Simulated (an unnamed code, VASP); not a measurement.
# Cross-check of TaN (TaN strained to the junction's net) between VASP and the unnamed code

One calculation is typed for both programs; each brings its own data sets. How far apart do they land? The cell is generated by rule, not measured, and may not be a known phase. The structure shown is the end of the unnamed-code relaxation below.

Program: the unnamed code. Level of theory: plane waves, with VASP 6.6.1 beside it; PBE. Results are calculated unless marked as measured.

## Step 1: The structure

It takes space group I4/mmm (No. 139, tetragonal). The conventional cell has a = 3.170 Å, b = 3.170 Å, c = 4.399 Å, α = 90.00°, β = 90.00°, γ = 90.00°. Nearest to N lie 6 Ta at 2.20 to 2.24 Å. Ta has 6 N at 2.20 to 2.24 Å nearest. Farther neighbours and most contacts between anions are not listed.

## Step 2: unnamed code: relaxation, PBE

The unnamed code runs on its default PAW (the set named soft_2) files.

This run makes the geometry at which the two programs are then compared.

Input file input.yaml:

```yaml
crystal:
  lattice:
    - [3.17, 0.0, 0.0]
    - [0.0, 3.17, 0.0]
    - [0.0, 0.0, 4.3758601051]
  atoms:
    - { symbol: "N", position: [0.0, 0.0, 0.0] }
    - { symbol: Ta, position: [0.5, 0.5, 0.0] }
    - { symbol: "N", position: [0.5, 0.5, 0.5] }
    - { symbol: Ta, position: [0.0, 0.0, 0.5] }
kpoints:
  mp_grid: { grid: [10, 10, 7] }
scf:
  occupations: { method: fermi_dirac, width: 0.1 }
  max_iter: 150
hamiltonian:
  xc: pbe
relax:
  f_tol: 0.01
  max_steps: 40
  cell: { fix: [a, b, angles] }
```

Launch:

```bash
$ dft run input.yaml --threads 4 --pin off --max-ram 12288MiB --backend cpu --events-out ev --progress --plain --runs-dir out
```

Numbers of over 12 decimals in the logs are rounded to 6 here.

The program printed:

```text
Engine: dft, aarch64-unknown-linux-gnu
Pseudopotentials: kind: paw
Pseudopotential: N, paw, valence charge 5, recommended cutoff 420 eV (normal), N.paw
Pseudopotential: Ta, paw, valence charge 13, recommended cutoff 420 eV (normal), Ta.paw
Functional definition: PBE
  parameter kappa = 0.804
  parameter beta = 0.066725
  exchange = pbe_x(kappa = kappa, mu = beta*pi^2/3)
  correlation = pbe_c(beta = beta)
Crystal: 4 atoms, lattice volume = 43.973 Å³
Basis set: ecut = 420 eV, 855 PW (Γ), exchange–correlation on 48×48×60 points (8 copies of the dense FFT grid, shifted against one another)
Bands: 22, of which v1, the nominal top of the filled ones, is band 18 counted from 1 (17 counted from 0)
Symmetry: 32 space group operations
Space group: I4/mmm (ITA 139), of the structure as read, at distance tolerance 3.5e-5 Å
k-points: 84 of 700
Non-local potential: N, projectors of the file, l = 0: 2, l = 1: 2, l = 2: 1
Non-local potential: Ta, projectors of the file, l = 0: 3, l = 1: 2, l = 2: 2, l = 3: 1
PAW form: soft (Blöchl's): semilocal exchange-correlation on the pseudo side does not see the compensation charge
PAW one-centre angular grid: N, 110 points (default); XC on 64 Gauss nodes
PAW one-centre angular grid: Ta, 590 points (default); XC on 64 Gauss nodes
Initial density: superposition of atomic densities (neutral atoms: chi_scale 0, normalization atom), corrected by the library's trained network
Initial wavefunctions: pseudopotential atomic-orbital guess
Functional: x = pbe(κ = 0.804, μ = 0.219515), c = pbe(β = 0.066725)
SCF iter   1: F=—  HF=-20635.824548 eV  |F-HF|=—  |Δ(HF+E_count)|=         —  Δρ=2.12e-3  dr2=9.44e-4  ethr=1.77e-3  ⟨swp⟩=5.2  Hψ=17497  notcnv=0
automatic band count: the SCF goes on with 26 bands, as 22 were too few: the levels above may hold too much charge
preconditioner: auto → Kerker (q_TF=auto, 2.639 Å⁻¹)  [metal: Δε(μ)=0.038 eV  Ē_g=10.707 eV  σ=0.100 eV  W_gap=0.09  n_scr=14 (ndim 8)  ℏωp=25.0 eV  f_vac=0.000  D(μ)=1.56/eV (n_scr^D=14)]
SCF iter   2: F=—  HF=-20635.824397 eV  |F-HF|=—  |Δ(HF+E_count)|=   1.51e-4  Δρ=1.24e-3  dr2=3.46e-4  ethr=2.62e-6  ⟨swp⟩=2.5  Hψ=4288  notcnv=0
SCF iter   3: F=—  HF=-20635.824547 eV  |F-HF|=—  |Δ(HF+E_count)|=   1.50e-4  Δρ=1.93e-4  dr2=1.12e-5  ethr=9.61e-7  ⟨swp⟩=2.6  Hψ=3504  notcnv=0
SCF iter   4: F=—  HF=-20635.824785 eV  |F-HF|=—  |Δ(HF+E_count)|=   2.38e-4  Δρ=9.15e-5  dr2=1.77e-6  ethr=3.12e-8  ⟨swp⟩=2.2  Hψ=3380  notcnv=0
iter 5 did not close the SCF: its close was put off for the readings that it lacked (scf_convergence_deferred on its scf_iter line)
SCF iter   5: F=-20635.824786 eV  HF=-20635.824786 eV  |F-HF|=7.97e-9  |Δ(HF+E_count)|=   2.79e-7  Δρ=1.03e-5  dr2=1.90e-8  ethr=4.92e-9  ⟨swp⟩=2.2  Hψ=3637  notcnv=0
SCF iter   6: F=-20635.824786 eV  HF=-20635.824786 eV  |F-HF|=1.09e-10  |Δ(HF+E_count)|=   9.15e-9  Δρ=3.13e-6  dr2=1.60e-9  ethr=5.27e-11  ⟨swp⟩=2.5  Hψ=6455  notcnv=0
SCF 1 converged in 6 iterations: F = -20635.824786 eV  dr2 = 1.60e-9
  greatest PAW one-centre occupation: 0.999 electrons in one spin orbital (limit 2), on the Ta atom at site 3 (counted from 0), in its partial waves of l = 0
relax step   1: F+E_penalty+E_count = -20635.82478575 eV  Δ(F+E_penalty+E_count) = +0.000e0 eV  max|allowed force component| = 2.815e-29 eV/Å  Δτ_max = 0.0000 Å  P = -5.891 GPa  Ω = 43.973 Å³  fix = [a, b, alpha, beta, gamma]  reactions: a -10.838, b -10.838 GPa  (6 SCF iters, dr2 threshold 1.00e-7 eV, accepted)
[...]
relax step   2: F+E_penalty+E_count = -20635.82688086 eV  Δ(F+E_penalty+E_count) = -2.095e-3 eV  max|allowed force component| = 2.416e-30 eV/Å  Δτ_max = 0.0000 Å  P = -7.799 GPa  Ω = 44.222 Å³  energy of the carried Pulay correction = -7.691e-4 eV  fix = [a, b, alpha, beta, gamma]  reactions: a -11.556, b -11.556 GPa  (6 SCF iters, dr2 threshold 4.00e-7 eV, accepted)
[...]
relax step   3: F+E_penalty+E_count = -20635.82694713 eV  Δ(F+E_penalty+E_count) = -6.627e-5 eV  max|allowed force component| = 3.747e-29 eV/Å  Δτ_max = 0.0000 Å  P = -7.675 GPa  Ω = 44.206 Å³  energy of the carried Pulay correction = -7.180e-4 eV  fix = [a, b, alpha, beta, gamma]  reactions: a -11.509, b -11.509 GPa  (6 SCF iters, dr2 threshold 2.04e-7 eV, accepted)
[...]
relax step   4: F+E_penalty+E_count = -20635.82771803 eV  Δ(F+E_penalty+E_count) = -7.709e-4 eV  max|allowed force component| = 4.625e-29 eV/Å  Δτ_max = 0.0000 Å  P = -7.648 GPa  Ω = 44.206 Å³  fix = [a, b, alpha, beta, gamma]  reactions: a -11.493, b -11.493 GPa  stress off target by 3.99e-2 GPa on what of the cell is left free  SCF on the basis re-selected at this cell (its energy is not comparable with the rows above)  (6 SCF iters)
basis re-selected at this cell: Δ(F+E_penalty+E_count) = -7.709e-4 eV, ΔP = +0.027 GPa vs the last step (what re-selecting the basis moved, of the pressure what is left beyond the Pulay correction that the steps carried, after the strain that the cell walked since its last selection, with what the two solves' SCF thresholds leave and, on support functions, any second-order correction that the steps lacked; it is no m [...]
SCF converged after 6 iterations
Free energy (F): -20635.827718 eV
Harris-Foulkes:  -20635.827718 eV  (|F-HF|=0.00e0)
Internal energy: -20635.775672 eV  (E = F + TS)
E sigma→0 (E₀):  -20635.801695 eV
Entropy (-TS):   -0.052046 eV (-13.012 meV/atom)
Fermi energy:    20.782318 eV
--- Per-component energies (eV) ---
  E_band       = -117.338507
  E_kinetic    = 997.185219
  E_local      = -1219.514466  (includes V_loc(G=0)·N_el)
  E_nonlocal   = 118.957823
  E_hartree    = 406.948388
  E_xc         = -558.805835
  E_vxc        = -563.367921  (∫ρ·V_xc dr)
  E_paw        = -17047.888905  (= ΣΔE_a)
  E_vpaw       = -264.496357  (= ΣTr[D̂ρ^β])
  E_aug_tail   = 0.000419  (compensation charges beyond the density's cutoff)
  E_ewald      = -3332.658314
  E_smearing   = -0.052046  (= −TS)
  E_closure    = 0.000000  (closes the sum)
  Σ components = -20635.827718   (vs F -20635.827718, Δ=0.00e0)
--- Forces (eV/Å), atoms counted from 1 ---
  atom   1  N     -0.00000000    -0.00000000     0.00000000
  atom   2  Ta    -0.00000000    -0.00000000    -0.00000000
  atom   3  N     -0.00000000     0.00000000     0.00000000
  atom   4  Ta     0.00000000    -0.00000000     0.00000000
  max |Σ_I F_I| component: 6.43e-29 eV/Å
--- Stress (GPa, compression-positive) ---
      -11.492542      -0.000000      -0.000000
       -0.000000     -11.492542      -0.000000
       -0.000000      -0.000000       0.039933
  P = ⅓ Tr σ = -7.6484 GPa (-76.484 kbar)
--- Relaxed structure (3 steps of the walk, 3 accepted, 1 SCFs on fresh bases) ---
  F+E_penalty+E_count = -20635.82771803 eV   max|allowed force component| = 4.625e-29 eV/Å   (the final SCF, on the basis selected at the relaxed cell)
  cell:  # Å, volume = 44.2056 Å³
    - [3.17, 0, 0]
    - [0, 3.17, 0]
    - [0, 0, 4.399044]
  atoms:
    - { symbol: N, position: [0, 0, 0] }
    - { symbol: Ta, position: [0.500000, 0.500000, 0] }
    - { symbol: N, position: [0.500000, 0.500000, 0.500000] }
    - { symbol: Ta, position: [0, 0, 0.500000] }
```

Wall time 4.8 s (4 threads of Arm Neoverse V1, shared host); peak memory 0.39 GiB.

The column dr2 measures how far the density is from self-consistency, as an energy; F and HF (Harris–Foulkes) agree once it is small.

## Step 3: VASP: single point, PBE

The same cell, functional, mesh and smearing now go to VASP, with its own data sets.

Lines of VASP's logs that name or quote its potential files are left out.

Input file INCAR:

```
SYSTEM = TaN
PREC = Accurate
ENCUT = 600
EDIFF = 1E-06
NELM = 120
ISMEAR = -1
SIGMA = 0.1
LREAL = .FALSE.
ALGO = Normal
GGA = PE
NBANDS = 22
LASPH = .TRUE.
LORBIT = 11
LWAVE = .FALSE.
LCHARG = .FALSE.
ISIF = 2
GGA_COMPAT = .FALSE.
```

Input file POSCAR:

```
TaN
1.0
    3.1700000000      0.0000000000      0.0000000000
    0.0000000000      3.1700000000      0.0000000000
    0.0000000000      0.0000000000      4.3990441491
N Ta
2 2
Direct
    0.0000000000      0.0000000000      0.0000000000
    0.5000000000      0.5000000000      0.5000000000
    0.5000000000      0.5000000000      0.0000000000
    0.0000000000      0.0000000000      0.5000000000
```

Input file KPOINTS:

```
Automatic mesh
0
Gamma
10 10 7
0 0 0
```

PAW data sets: N and Ta_pv (PBE family, release 64).

Launch:

```bash
$ mpirun -np 1 vasp_std
```

The program printed:

```text
[banner, memory and clock lines left out]
running    1 mpi-ranks, on    1 nodes
 distrk:  each k-point on    1 cores,    1 groups
 distr:  one band on    1 cores,    1 groups

 POSCAR found type information on POSCAR N Ta
 POSCAR found :  2 types and       4 ions
 LDA part: xc-table for (Slater+PW92), standard interpolation
 POSCAR, INCAR and KPOINTS ok, starting setup
 FFT: planning ... GRIDC
 FFT: planning ... GRID_SOFT
 FFT: planning ... GRID
 WAVECAR not read
 entering main loop
       N       E                     dE             d eps       ncg     rms          rms(c)
DAV:   1     0.278271088303E+03    0.27827E+03   -0.19300E+04  3696   0.171E+03
DAV:   2    -0.345223987407E+02   -0.31279E+03   -0.29995E+03  4366   0.462E+02
DAV:   3    -0.494384062241E+02   -0.14916E+02   -0.14514E+02  4730   0.929E+01
DAV:   4    -0.497287325509E+02   -0.29033E+00   -0.28697E+00  4598   0.123E+01
DAV:   5    -0.497350304416E+02   -0.62979E-02   -0.62912E-02  4638   0.134E+00    0.315E+01
DAV:   6    -0.438797106041E+02    0.58553E+01   -0.30819E+01  4416   0.367E+01    0.136E+01
DAV:   7    -0.437119274650E+02    0.16778E+00   -0.14751E+00  4350   0.788E+00    0.815E+00
DAV:   8    -0.436665101583E+02    0.45417E-01   -0.26686E-01  4356   0.381E+00    0.864E-01
DAV:   9    -0.436566730767E+02    0.98371E-02   -0.48967E-02  4480   0.124E+00    0.243E-01
DAV:  10    -0.436566232141E+02    0.49863E-04   -0.41753E-03  4472   0.550E-01    0.902E-02
DAV:  11    -0.436564698447E+02    0.15337E-03   -0.49223E-04  4562   0.164E-01    0.181E-02
DAV:  12    -0.436564700678E+02   -0.22314E-06   -0.60467E-05  4532   0.504E-02    0.675E-03
DAV:  13    -0.436564691437E+02    0.92408E-06   -0.36824E-06  4152   0.124E-02
   1 F= -.43656469E+02 E0= -.43630409E+02  d E =-.521201E-01
```

OUTCAR, selected parts (step 3):

```text
ion  position               nearest neighbor table
   1  0.000  0.000  0.000-   4 2.20   4 2.20   3 2.24   3 2.24   3 2.24   3 2.24
   2  0.500  0.500  0.500-   3 2.20   3 2.20   4 2.24   4 2.24   4 2.24   4 2.24
   3  0.500  0.500  0.000-   2 2.20   2 2.20   1 2.24   1 2.24   1 2.24   1 2.24   4 3.14   4 3.14
                             4 3.14   4 3.14   4 3.14   4 3.14   4 3.14   4 3.14
   4  0.000  0.000  0.500-   1 2.20   1 2.20   2 2.24   2 2.24   2 2.24   2 2.24   3 3.14   3 3.14
                             3 3.14   3 3.14   3 3.14   3 3.14   3 3.14   3 3.14

  LATTYP: Found a simple tetragonal cell.
 ALAT       =     3.1700000000
 C/A-ratio  =     1.3877110880

 Subroutine GETGRP returns: Found 16 space group operations
 (whereof 16 operations were pure point group operations)

The static configuration has the point symmetry D_4h.

 Found     84 irreducible k-points:

   k-points           NKPTS =     84   k-points in BZ     NKDIM =     84   number of bands    NBANDS=     22

   dimension x,y,z NGX =    28 NGY =   28 NGZ =   36
   dimension x,y,z NGXF=    56 NGYF=   56 NGZF=   72

   ENCUT  =  600.0 eV  44.10 Ry    6.64 a.u.   6.33  6.33  8.79*2*pi/ulx,y,z

   NELECT =      32.0000    total number of electrons

 k-points in reciprocal lattice and weights: Automatic mesh
   0.00000000  0.00000000  0.00000000       0.001
   0.10000000  0.00000000  0.00000000       0.006
   0.20000000  0.00000000  0.00000000       0.006
   0.30000000  0.00000000  0.00000000       0.006
   0.40000000  0.00000000  0.00000000       0.006
   0.50000000  0.00000000  0.00000000       0.003
   0.10000000  0.10000000  0.00000000       0.006
   0.20000000  0.10000000  0.00000000       0.011
   0.30000000  0.10000000  0.00000000       0.011
[...]
0.50000000  0.40000000  0.42857143       0.011
   0.50000000  0.50000000  0.42857143       0.003

 average (electrostatic) potential at core
       1 -61.6152       2 -61.6152       3 -35.3534       4 -35.3534

 E-fermi :   9.0762

 k-point     1 :       0.0000    0.0000    0.0000
  band No.  band energies     occupation
    ...
     16       7.0419      2.00000
     17       7.0419      2.00000
     18       7.2514      2.00000
     19       9.0372      1.19244
     20       9.1858      0.50101
     21      10.4226      0.00000
     22      11.1136      0.00000

 k-point     2 :       0.1000    0.0000    0.0000
  band No.  band energies     occupation
    ...
     14       5.0971      2.00000
     15       5.1417      2.00000
     16       7.1482      2.00000
     17       7.2996      2.00000
     18       7.6839      2.00000
     19       9.6420      0.00695
     20       9.8530      0.00085
     21      10.7954      0.00000
     22      11.6595      0.00000

 k-point     3 :       0.2000    0.0000    0.0000
  band No.  band energies     occupation
    ...
     14       4.4069      2.00000
     15       6.2294      2.00000
     16       7.4626      2.00000
     17       7.7933      1.99999
     18       8.5557      1.98908
     19      10.1988      0.00003
     20      11.5311      0.00000
     21      11.7033      0.00000
     22      12.0237      0.00000

  Total       -3.0233996     -3.0233996      0.1862244      0.0000000      0.0000000     -0.0000000
  in kB     -109.5794919   -109.5794919      6.7494795      0.0000000      0.0000000     -0.0000000
  external PRESSURE =     -70.8031681 kB  Pullay stress =       0.0000000 kB

  energy-cutoff  :      600.00
  volume of cell :       44.21
      direct lattice vectors                 reciprocal lattice vectors
     3.170000000  0.000000000  0.000000000     0.315457413  0.000000000  0.000000000
     0.000000000  3.170000000  0.000000000     0.000000000  0.315457413  0.000000000
     0.000000000  0.000000000  4.399044149     0.000000000  0.000000000  0.227322110

 POSITION                                       TOTAL-FORCE (eV/Angst)
 -----------------------------------------------------------------------------------
      0.00000      0.00000      0.00000         0.000000      0.000000      0.000000
      1.58500      1.58500      2.19952         0.000000      0.000000     -0.000000
      1.58500      1.58500      0.00000        -0.000000     -0.000000      0.000000
      0.00000      0.00000      2.19952         0.000000      0.000000      0.000000
 -----------------------------------------------------------------------------------
    total drift:                                0.000000      0.000000      0.000000

  FREE ENERGIE OF THE ION-ELECTRON SYSTEM (eV)
  ---------------------------------------------------
  free  energy   TOTEN  =       -43.6564691437 eV

  energy  without entropy=      -43.6043490050  energy(sigma->0) =      -43.63040907

 total charge
# of ion       s       p       d       tot
------------------------------------------
    1        1.224   2.503   0.000   3.727
    2        1.224   2.503   0.000   3.727
    3        0.264   6.200   2.397   8.862
    4        0.264   6.200   2.397   8.862
--------------------------------------------------
tot          2.977  17.407   4.794  25.178

[... 3 further parts left out ...]
```

The run ends at a pressure of -7.08 GPa.

## Step 4: Comparison

Known differences besides the potentials themselves: the data sets hold 36 valence electrons in the unnamed code (on its default PAW (the set named soft_2) files) and 32 in VASP; the cutoff is 420 eV in the unnamed code and 600 eV in VASP; the unnamed code's pressure holds a Pulay correction, VASP's none. Total energies have different zeros and are not compared.

The two programs side by side:

```csv
quantity,unnamed code,VASP,difference
pressure (GPa),-7.65,-7.08,-0.57
```

## Step 5: Outcome

| Item | Value |
| --- | --- |
| difference in pressure (single point, PBE) | -0.57 GPa |

In words: The difference in pressure is -0.57 GPa (single point, PBE), within the 1 GPa picked in this series as the mark of a large difference. The data sets hold unlike numbers of valence electrons (36 in the unnamed code and 32 in VASP), so part of the differences may come from the potentials. How closely two codes agree says nothing of how well the functional describes the real material.

[Lines on the potential files, build, host, timing and source positions are cut from VASP's logs without a mark.]

[Logs are printed without paths, hosts, clocks, repeated set-up lines and the standing remarks that a program may print on its own settings, such as how far it seeks lower states.]

[Hosts, paths, dates, database ids (printed as entryN), source tags and the programs' standing remarks are cut or masked in the printed files.]

[VASP runs that did not converge can be left out without a line of their own.]
